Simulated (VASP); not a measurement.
These are PBE GGA with D3 dispersion (zero damping), VASP's PBE PAW potentials (set 64) (plane waves; VASP 6.6.1) values and carry that method's errors.

A VASP calculation is set up with these files.

**INCAR**
```
LWAVE  =  .False.
NELM  =  100
PREC  =  Accurate
ALGO  =  Normal
SIGMA  =  0.05   ! width (eV)
ISMEAR  =  0
ENCUT  =  520   ! plane-wave cut-off (eV)
IVDW  =  11   ! D3, zero damping
LCHARG  =  .False.
LREAL  =  .False.   ! projection in real space or not
EDIFF  =  1E-7   ! SCF stop (eV)
ICHARG  =  11
LASPH  =  .True.   ! aspherical one-centre terms
GGA  =  PE   ! PBE
LORBIT  =  11
SYSTEM  =  Mg
```

**KPOINTS**
```
k-points along high-symmetry lines
10
Line-mode
Reciprocal
  0.000000   0.000000   0.000000 ! GAMMA
 -0.000000   0.500000   0.000000 ! M

 -0.000000   0.500000   0.000000 ! M
 -0.333333   0.666667   0.000000 ! K

 -0.333333   0.666667   0.000000 ! K
  0.000000   0.000000   0.000000 ! GAMMA

  0.000000   0.000000   0.000000 ! GAMMA
  0.000000   0.000000   0.500000 ! A

  0.000000   0.000000   0.500000 ! A
 -0.000000   0.500000   0.500000 ! L

 -0.000000   0.500000   0.500000 ! L
 -0.333333   0.666667   0.500000 ! H

 -0.333333   0.666667   0.500000 ! H
  0.000000   0.000000   0.500000 ! A

 -0.000000   0.500000   0.500000 ! L
 -0.000000   0.500000   0.000000 ! M

 -0.333333   0.666667   0.500000 ! H
 -0.333333   0.666667   0.000000 ! K
```

File POSCAR:
```
Mg
1
    1.5847533818    -2.7448738112     0.0000000000
    1.5847533818     2.7448738112     0.0000000000
    0.0000000000     0.0000000000     5.0526397841
Mg
2
Direct
  0.3333330000   0.6666670000   0.2500000000
  0.6666670000   0.3333330000   0.7500000000
```

POTCAR, in this order: Mg (PBE.64 set). Program: vasp_std. Read from the step before: CHGCAR.

Output of the run:

OSZICAR:
```
       N       E                     dE             d eps       ncg     rms          rms(c)
DAV:   1     0.982349863186E+00    0.98235E+00   -0.12632E+03  1080   0.460E+02
DAV:   2    -0.231637872065E+01   -0.32987E+01   -0.30139E+01  1446   0.292E+01
DAV:   3    -0.233992247985E+01   -0.23544E-01   -0.23526E-01  1560   0.328E+00
DAV:   4    -0.233997611560E+01   -0.53636E-04   -0.53636E-04  1440   0.128E-01
DAV:   5    -0.233997638836E+01   -0.27276E-06   -0.27304E-06  1512   0.817E-03
DAV:   6    -0.233997639190E+01   -0.35333E-08   -0.32779E-08  1524   0.710E-04
   1 F= -.27583358E+01 E0= -.27573900E+01  d E =-.189159E-02
```

File OUTCAR:
```
 val. band max:        2.4295367448   @ k =  -0.3333   0.6667   0.2222

 cond. band min:       2.4821971179   @ k =  -0.0741   0.5370   0.5000



 k-point     1 :       0.0000    0.0000    0.0000
  band No.  band energies     occupation
      1      -4.2566      2.00000
      2       1.2096      2.00000
      3       1.7979      2.00000
      4      13.8605      0.00000
      5      13.8609      0.00000
      6      14.0215      0.00000

 k-point     2 :       0.0000    0.0556    0.0000
  band No.  band energies     occupation
      1      -4.1948      2.00000
      2       1.2657      2.00000
      3       1.8576      2.00000
      4      12.4460      0.00000
      5      13.0673      0.00000
      6      13.8767      0.00000

 k-point     3 :       0.0000    0.1111    0.0000
  band No.  band energies     occupation
      1      -4.0096      2.00000
      2       1.4340      2.00000
      3       2.0356      2.00000
      4      10.7168      0.00000
      5      12.2982      0.00000
      6      13.1073      0.00000

 k-point     4 :       0.0000    0.1667    0.0000
  band No.  band energies     occupation
      1      -3.7017      2.00000
      2       1.7147      2.00000
      3       2.3281      1.99998
      4       9.0266      0.00000
      5      11.6305      0.00000
      6      12.2667      0.00000

 k-point     5 :       0.0000    0.2222    0.0000
  band No.  band energies     occupation
      1      -3.2724      2.00000
      2       2.1079      2.00000
      3       2.7255      0.00000
      4       7.4263      0.00000
      5      11.0659      0.00000
      6      11.4102      0.00000

 k-point     6 :       0.0000    0.2778    0.0000
  band No.  band energies     occupation
      1      -2.7234      2.00000
      2       2.6141      0.00013
      3       3.1967      0.00000
      4       5.9572      0.00000
      5      10.5149      0.00000
      6      10.6049      0.00000

...
```

The density is held fixed in this step, so its total energy and stress have no physical meaning. Mg is a metal: the "val. band max" and "cond. band min" are only the highest filled and lowest empty levels at the k-points sampled along the path, and the space between them is no band gap.

The compound is Mg in the hcp structure. It was relaxed first, which changed the volume by -5 %.
